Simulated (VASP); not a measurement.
Wanted: the native input for a VASP 6.6.1 run.

| Quantity | Value |
| --- | --- |
| Task | single point |
| Functional | r2SCAN |
| Potentials or basis | VASP PAW PBE potentials, release 64 (Te, S, Be) |
| Cutoff | 520 eV |
| k mesh | 5 × 2 × 5, shifted |
| Occupations | fermi-dirac, width 0.1 eV |
| Spin | no spin polarisation |
| Dipole correction | no |
| Further INCAR settings | ALGO = Normal; EDIFF = 1e-06; NBANDS = 30 |

Crystal: BeTe2S.

```
CELL_PARAMETERS angstrom
4.03622 0.11307 -0.08253
1.68381 -11.76761 -0.12052
0.08276 -0.02688 -4.09540
ATOMIC_POSITIONS crystal
Te 0.96181 0.14556 0.77747
Te 0.09080 0.82976 0.25488
Te 0.58897 0.85670 0.81528
Te 0.40559 0.14233 0.23319
S 0.27777 0.41407 0.76050
S 0.69436 0.60598 0.22514
Be 0.23277 0.62731 0.73365
Be 0.80435 0.34659 0.17667
```

The cell was built by a generator and needn't be a form met in nature.

The input as run:

POSCAR

```
BeTe2S
1.0
    4.0362205200      0.1130657400     -0.0825312000
    1.6838082000    -11.7676081200     -0.1205209100
    0.0827600700     -0.0268795600     -4.0953960800
Te S Be
4 2 2
Direct
    0.9618070000      0.1455630000      0.7774690000
    0.0908040000      0.8297560000      0.2548810000
    0.5889680000      0.8567040000      0.8152790000
    0.4055920000      0.1423270000      0.2331880000
    0.2777700000      0.4140730000      0.7604990000
    0.6943640000      0.6059770000      0.2251400000
    0.2327660000      0.6273140000      0.7336480000
    0.8043510000      0.3465940000      0.1766750000
```

INCAR.step1

```
PREC = Accurate ; ENCUT = 520
ISMEAR = -1 ; SIGMA = 0.1
LREAL = F ; LASPH = T
NELM = 100 ; NBANDS = 30
GGA = PE ; ALGO = Normal
EDIFF = 1E-4 ; LWAVE = T
LCHARG = F
```

INCAR.step2

```
PREC = Accurate ; ENCUT = 520
EDIFF = 1E-6 ; ISMEAR = -1
SIGMA = 0.1 ; LREAL = F
LASPH = T ; NELM = 100
ALGO = Normal ; ISIF = 2
LWAVE = F ; LCHARG = T
METAGGA = R2SCAN ; LMIXTAU = T
LELF = T ; LVHAR = T
NBANDS = 30 ; ISTART = 1
```

KPOINTS

```
Automatic mesh
0
Gamma
  5 2 5
  0 0 0.5
```

Potentials or basis: VASP PAW PBE potentials, release 64 (Te, S, Be).

Run with:

```sh
$ cat potpaw_PBE.64/Te/POTCAR potpaw_PBE.64/S/POTCAR potpaw_PBE.64/Be/POTCAR > POTCAR
$ cp INCAR.step1 INCAR
$ mpirun -np 1 vasp_std > vasp.out
$ cp INCAR.step2 INCAR
$ mpirun -np 1 vasp_std > vasp.out
```

Results of the run:

The pressure is 1.7 GPa. The largest force is 2.616 eV/Å and the band gap on the k mesh is none (metal or under the smearing width).

Caveat: the PAW data sets were made with another functional, which shifts forces and pressure a little.

Wall time 5.1 min on 1 thread of Intel(R) Xeon(R) 6975P-C (Granite Rapids) (shared host), peak memory 0.37 GiB.
